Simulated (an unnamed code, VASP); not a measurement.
# Cross-check of Y2COF (Y2COF MXene, 1 layer) between VASP and the unnamed code, part 2 of 2

Wanted: the spread between two codes on one cell, functional and k mesh. The structure shown is the start of the unnamed-code relaxation below; VASP solves that cell, so the two are compared at the walk's first step.

VASP 6.6.1 and the unnamed code.

So far: Starting point; the unnamed code: relaxation, PBE.

**3. VASP: single point, PBE, start cell**

Level of this step: PBE; plane waves and PAW (F, Y_sv, C, O) (VASP).

The same cell, functional, mesh and smearing now go to VASP, with its own data sets.

Lines of VASP's logs that name or quote its potential files are left out.

Input file INCAR:

```
SYSTEM = Y2COF
PREC = Accurate
ENCUT = 520
EDIFF = 1E-06
NELM = 120
ISMEAR = -1
SIGMA = 0.05
LREAL = .FALSE.
ALGO = Normal
GGA = PE
NBANDS = 25
LASPH = .TRUE.
LORBIT = 11
LWAVE = .FALSE.
LCHARG = .FALSE.
ISIF = 2
LDIPOL = .TRUE.
IDIPOL = 3
DIPOL = 0.5 0.5 0.497
LVHAR = .TRUE.
GGA_COMPAT = .FALSE.
NELMDL = -8
KPAR = 2
```

Input file POSCAR:

```
Y2COF
1.0
    3.4777600000      0.0000000000      0.0000000000
   -1.7388800000      3.0118290000      0.0000000000
    0.0000000000      0.0000000000     22.0837310000
F Y C O
1 2 1 1
Direct
    0.3333333333      0.6666666667      0.3848987293
    0.6666666666      0.3333333334      0.4338117957
    0.3333333333      0.6666666667      0.5580871276
    1.0000000000      0.0000000000      0.4959494390
    0.6666666666      0.3333333334      0.6151012707
```

Input file KPOINTS:

```
Automatic mesh
0
Gamma
12 12 1
0 0 0
```

The projector-augmented-wave data sets are F, Y_sv, C and O (PBE family, release 64).

Started as:

```bash
mpirun -np 2 vasp_std
```

Numbers of over 12 decimals in the logs are rounded to 6 here.

The log of the run:

```text
[banner, memory and clock lines left out]
running    2 mpi-ranks, on    1 nodes
 distrk:  each k-point on    1 cores,    2 groups
 distr:  one band on    1 cores,    1 groups

 POSCAR found type information on POSCAR F Y C O
 POSCAR found :  4 types and       5 ions
 LDA part: xc-table for (Slater+PW92), standard interpolation
 POSCAR, INCAR and KPOINTS ok, starting setup
 FFT: planning ... GRIDC
 FFT: planning ... GRID_SOFT
 FFT: planning ... GRID
 WAVECAR not read
 entering main loop
       N       E                     dE             d eps       ncg     rms          rms(c)
DAV:   1     0.299752703770E+03    0.29975E+03   -0.18898E+04  1142   0.130E+03
DAV:   2    -0.775812253244E+01   -0.30751E+03   -0.30266E+03  1229   0.330E+02
DAV:   3    -0.423098304380E+02   -0.34552E+02   -0.34269E+02  1339   0.985E+01
DAV:   4    -0.444975033133E+02   -0.21877E+01   -0.21800E+01  1667   0.218E+01
DAV:   5    -0.445412758722E+02   -0.43773E-01   -0.43765E-01  1340   0.309E+00
DAV:   6    -0.445428145302E+02   -0.15387E-02   -0.15386E-02  1500   0.518E-01
DAV:   7    -0.445428568543E+02   -0.42324E-04   -0.42324E-04  1380   0.843E-02
DAV:   8    -0.445428579199E+02   -0.10655E-05   -0.10662E-05  1468   0.134E-02    0.484E+01
DAV:   9    -0.390230142948E+02    0.55198E+01   -0.50923E+01  1200   0.363E+01    0.466E+01
DAV:  10    -0.390869793298E+02   -0.63965E-01   -0.43206E+01  1297   0.165E+01    0.306E+01
DAV:  11    -0.454989145535E+02   -0.64119E+01   -0.81815E+01  1160   0.286E+01    0.250E+01
DAV:  12    -0.398689218066E+02    0.56300E+01   -0.25329E+02  1345   0.280E+01    0.923E+00
DAV:  13    -0.393697703939E+02    0.49915E+00   -0.48112E+00  1251   0.997E+00    0.663E+00
DAV:  14    -0.385407694213E+02    0.82900E+00   -0.97715E-01  1394   0.534E+00    0.448E+00
[...]
DAV:  30    -0.377064776674E+02   -0.12944E-04   -0.25735E-06   960   0.806E-03    0.426E-03
DAV:  31    -0.377064973335E+02   -0.19666E-04   -0.35185E-06   857   0.681E-03    0.415E-03
DAV:  32    -0.377065020512E+02   -0.47177E-05   -0.55852E-06   843   0.875E-03    0.365E-03
DAV:  33    -0.377065039842E+02   -0.19330E-05   -0.60631E-07   919   0.363E-03    0.220E-03
DAV:  34    -0.377065080982E+02   -0.41140E-05   -0.17675E-06   880   0.578E-03    0.165E-03
DAV:  35    -0.377065095969E+02   -0.14987E-05   -0.34110E-07   932   0.255E-03    0.874E-04
DAV:  36    -0.377065108469E+02   -0.12500E-05   -0.72081E-08   872   0.951E-04    0.582E-04
DAV:  37    -0.377065113141E+02   -0.46719E-06   -0.63574E-08   859   0.102E-03
   1 F= -.37706511E+02 E0= -.37680268E+02  d E =-.524861E-01
```

Parts of OUTCAR (step 3):

```text
ion  position               nearest neighbor table
   1  0.333  0.667  0.385-   2 2.28   2 2.28   2 2.28
   2  0.667  0.333  0.434-   1 2.28   1 2.28   1 2.28   4 2.43   4 2.43   4 2.43   3 3.40   3 3.40
                             3 3.40
   3  0.333  0.667  0.558-   5 2.37   5 2.37   5 2.37   4 2.43   4 2.43   4 2.43   2 3.40   2 3.40
                             2 3.40
   4  0.000  0.000  0.496-   2 2.43   2 2.43   2 2.43   3 2.43   3 2.43   3 2.43
   5  0.667  0.333  0.615-   3 2.37   3 2.37   3 2.37

  LATTYP: Found a hexagonal cell.
 ALAT       =     3.4777600000
 C/A-ratio  =     6.3499870606

 Subroutine GETGRP returns: Found  6 space group operations
 (whereof  6 operations were pure point group operations)

The static configuration has the point symmetry C_3v.

 Found     19 irreducible k-points:

   k-points           NKPTS =     19   k-points in BZ     NKDIM =     19   number of bands    NBANDS=     25

   dimension x,y,z NGX =    28 NGY =   28 NGZ =  168
   dimension x,y,z NGXF=    56 NGYF=   56 NGZF=  336

   ENCUT  =  520.0 eV  38.22 Ry    6.18 a.u.   6.47  6.47 41.06*2*pi/ulx,y,z

   NELECT =      39.0000    total number of electrons

 k-points in reciprocal lattice and weights: Automatic mesh
   0.00000000  0.00000000  0.00000000       0.007
   0.08333333 -0.00000000  0.00000000       0.042
   0.16666667 -0.00000000  0.00000000       0.042
   0.25000000 -0.00000000  0.00000000       0.042
   0.33333333  0.00000000  0.00000000       0.042
   0.41666667 -0.00000000  0.00000000       0.042
   0.50000000 -0.00000000  0.00000000       0.021
   0.08333333  0.08333333  0.00000000       0.042
   0.16666667  0.08333333  0.00000000       0.083
[...]
0.33333333  0.25000000  0.00000000       0.083
   0.33333333  0.33333333  0.00000000       0.014

 dipolmoment           0.000000      0.000000      0.287296 electrons x Angstroem

 average (electrostatic) potential at core
       1 -84.4368       2 -42.6555       3 -40.9746       4 -55.7758       5 -76.3288

 E-fermi :  -3.1765

 k-point     1 :       0.0000    0.0000    0.0000
  band No.  band energies     occupation
    ...
     14      -9.7026      2.00000
     15      -5.3907      2.00000
     16      -4.3183      2.00000
     17      -4.3183      2.00000
     18      -3.3965      1.97577
     19      -2.8179      0.00154
     20      -2.8179      0.00154
     21      -0.7475      0.00000
     22       0.4059      0.00000
     23       0.4059      0.00000
    ...

 k-point     2 :       0.0833   -0.0000    0.0000
  band No.  band energies     occupation
    ...
     14      -9.6463      2.00000
     15      -5.2944      2.00000
     16      -4.4095      2.00000
     17      -4.2861      2.00000
     18      -3.3065      1.86185
     19      -3.0661      0.19830
     20      -2.8811      0.00543
     21      -0.6528      0.00000
     22       0.2205      0.00000
     23       0.5502      0.00000
    ...

 k-point     3 :       0.1667   -0.0000    0.0000
  band No.  band energies     occupation
    ...
     15      -5.0754      2.00000
     16      -4.5323      2.00000
     17      -4.2098      2.00000
     18      -3.6220      1.99973
     19      -3.1594      0.83101
     20      -3.0184      0.08132
     21      -0.5336      0.00000
     22      -0.0599      0.00000
     23       0.8421      0.00000
     24       0.9448      0.00000
    ...

  Total        3.5050679      3.5050690      2.2533996      0.0000000      0.0000000      0.0000000
  in kB       24.2775381     24.2775460     15.6079705      0.0000000      0.0000000      0.0000000
  external PRESSURE =      21.3876849 kB  Pullay stress =       0.0000000 kB

  energy-cutoff  :      520.00
  volume of cell :      231.31
      direct lattice vectors                 reciprocal lattice vectors
     3.477760000  0.000000000  0.000000000     0.287541406  0.166012081  0.000000000
    -1.738880000  3.011829000  0.000000000     0.000000000  0.332024162  0.000000000
     0.000000000  0.000000000 22.083731000     0.000000000  0.000000000  0.045282203

 POSITION                                       TOTAL-FORCE (eV/Angst)
 -----------------------------------------------------------------------------------
     -0.00000      2.00789      8.50000        -0.000000      0.000000     -1.007889
      1.73888      1.00394      9.58018         0.000000     -0.000000      0.136550
     -0.00000      2.00789     12.32465         0.000000     -0.000000      5.214201
      0.00000      0.00000     10.95241         0.000000     -0.000000     -1.624877
      1.73888      1.00394     13.58373        -0.000000     -0.000000     -2.717985
 -----------------------------------------------------------------------------------
    total drift:                                0.000001      0.000002      0.000696

  FREE ENERGIE OF THE ION-ELECTRON SYSTEM (eV)
  ---------------------------------------------------
  free  energy   TOTEN  =       -37.7065113141 eV

  energy  without entropy=      -37.6540252639  energy(sigma->0) =      -37.68026829

 vacuum level on the upper side and lower side of the slab         5.339         0.375

 total charge
# of ion       s       p       d       f       tot
--------------------------------------------------
    1        1.739   4.381   0.000   0.000   6.120
    2        2.209   6.501   1.120   0.106   9.936
    3        2.199   6.527   1.089   0.088   9.903
    4        0.898   1.451   0.000   0.000   2.349
    5        1.581   3.281   0.000   0.000   4.862
--------------------------------------------------
tot          8.626  22.141   2.209   0.193  33.170

[... 3 further parts left out ...]
```

This run has no spin polarisation. Its electron count is odd, so without a moment it is a metal by construction.

**4. Side by side**

Known differences besides the potentials themselves: the cutoff is 420 eV in the unnamed code and 520 eV in VASP. Total energies have different zeros and are not compared.

Forces (eV/Å; atoms numbered as in POSCAR):

```csv
atom,"unnamed code x, y, z","VASP x, y, z"
F1,"0.000, 0.000, -1.009","0.000, 0.000, -1.008"
Y2,"0.000, 0.000, 0.129","0.000, 0.000, 0.137"
Y3,"0.000, 0.000, 5.233","0.000, 0.000, 5.214"
C4,"0.000, 0.000, -1.631","0.000, 0.000, -1.625"
O5,"0.000, 0.000, -2.722","0.000, 0.000, -2.718"
```

The forces differ by 5.5 meV/Å r.m.s., which is 0.3 % of the r.m.s. force of 1.597 eV/Å (both taken over all components). Where the cell holds vacuum, a pressure given here is an average over it and none of the material.

**5. Results**

```
r.m.s. force difference (single point, PBE, start cell) : 0.34 % of the r.m.s. force
```

The r.m.s. force difference is 0.34 % of the r.m.s. force (single point, PBE, start cell), within the 3 % picked in this series as the mark of a large difference. How closely two codes agree says nothing of how well the functional describes the real material.

[Lines on the potential files, build, host, timing and source positions are cut from VASP's logs without a mark.]

[Logs are printed without paths, hosts, clocks, repeated set-up lines and the standing remarks that a program may print on its own settings, such as how far it seeks lower states.]

[Hosts, paths, dates, database ids (printed as entryN), source tags and the programs' standing remarks are cut or masked in the printed files.]

[VASP runs that did not converge can be left out without a line of their own.]
